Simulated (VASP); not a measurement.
Given:

```
CELL_PARAMETERS angstrom
      0.00000     2.75807     2.75807
      2.75807     0.00000     2.75807
      2.75807     2.75807     0.00000
ATOMIC_POSITIONS crystal
  Ca 0.00000 0.00000 0.00000
  F  0.25000 0.25000 0.25000
  F  0.75000 0.75000 0.75000
```

Method: PBE GGA, VASP's PBE PAW potentials (set 64) (plane waves; VASP). Run with 600 eV cut-off, 6×6×6 Γ-centred mesh, Gaussian smearing of 0.050 eV, potentials Ca_sv F.

Energy and stress use the plane-wave basis of the starting cell.

**Question.** The ions, cell shape and volume at an external pressure of 30.0 GPa are relaxed. Give the cell that the relaxation ends in.

**Answer.** 
```
CELL_PARAMETERS angstrom
      0.00000     2.55486     2.55486
      2.55486     0.00000     2.55486
      2.55486     2.55486     0.00000
ATOMIC_POSITIONS crystal
  Ca 0.00000 0.00000 0.00000
  F  0.25000 0.25000 0.25000
  F  0.75000 0.75000 0.75000
```
Space group Fm-3m (225), at a tolerance of 0.03 Å.

**Question.** How do energy and volume change from the first to the last step?

**Answer.** The energy (σ→0) changes by +215.3 meV/atom and the volume by -20.5 %, in 7 ionic steps.

```csv
step,E(σ→0) (eV),max force (eV/Å),pressure (GPa),volume (Å³)
1,-17.3450,0.000,-0.12,41.96
2,-14.9514,0.000,79.99,27.93
3,-16.7359,0.000,28.81,33.55
4,-16.7057,0.000,29.80,33.39
5,-16.6758,0.000,30.76,33.23
6,-16.7196,0.000,29.34,33.46
7,-16.6991,0.000,30.01,33.35
```

The compound is CaF2 in the fluorite structure. This run relaxes it under an external pressure of 30 GPa. Symmetry was kept, so distortions that lower it aren't found. At this pressure fluorite is only metastable: CaF2 goes over to the denser, orthorhombic cotunnite structure, which this relaxation can't reach.
